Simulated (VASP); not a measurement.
SnPbSe2:

```xyz
4
Lattice="3.9170 0.0000 0.0000 0.0000 3.9170 0.0000 0.0000 0.0000 5.5395" Properties=species:S:1:pos:R:3 pbc="T T T"
Sn    0.0000    0.0000    0.0000
Se    0.0000    0.0000    2.7697
Se    1.9585    1.9585    0.0000
Pb    1.9585    1.9585    2.7697
```

The cell was built by a generator and needn't be a form met in nature.

| Quantity | Value |
| --- | --- |
| Program | VASP 6.6.1 |
| Task | relaxation of cell and atoms |
| Functional | PBE |
| Potentials or basis | VASP PAW PBE potentials, release 64 (Sn_d, Se, Pb_d) |
| Cutoff | 600 eV |
| k mesh | 6 × 6 × 4 |
| Occupations | fermi-dirac, width 0.02 eV |
| Spin | no spin polarisation |

At the start: pressure 28.6 GPa; volume 21.25 Å³/atom.

Task: How do energy, volume and symmetry change on relaxing?

Result: Over 5 steps the energy falls by 517.7 meV/atom and the volume is 28.92 Å³/atom (+36.1 %); space group P4/mmm (No. 123, to 0.05 Å).

Step by step:
```tsv
step	energy change (eV)	largest force (eV/Å)	pressure (GPa)	volume (Å³)
1	0.0000	0.0000	28.59	84.99
2	-1.5167	0.0000	-5.98	140.67
3	-2.0705	0.0000	0.16	115.38
4	-2.0705	0.0000	-0.14	116.05
5	-2.0707	0.0000	0.01	115.66
```

Final structure:
```yaml
crystal:
  lattice:
    - [4.33474, 0.00000, 0.00000]
    - [0.00000, 4.33474, 0.00000]
    - [0.00000, 0.00000, 6.15552]
  atoms:
    - { symbol: Sn, position: [0.00000, 0.00000, 0.00000] }
    - { symbol: Se, position: [0.00000, 0.00000, 0.50000] }
    - { symbol: Se, position: [0.50000, 0.50000, 0.00000] }
    - { symbol: Pb, position: [0.50000, 0.50000, 0.50000] }
```

Time and hardware: the PBE cell relaxation behind this (4 atoms in its input) took 2.9 min of wall time on one MPI rank of Intel Xeon Platinum 8259CL (Skylake/Cascade Lake). Launch command: `mpirun -np 1 vasp_std > vasp.out`. The host was shared with other jobs.
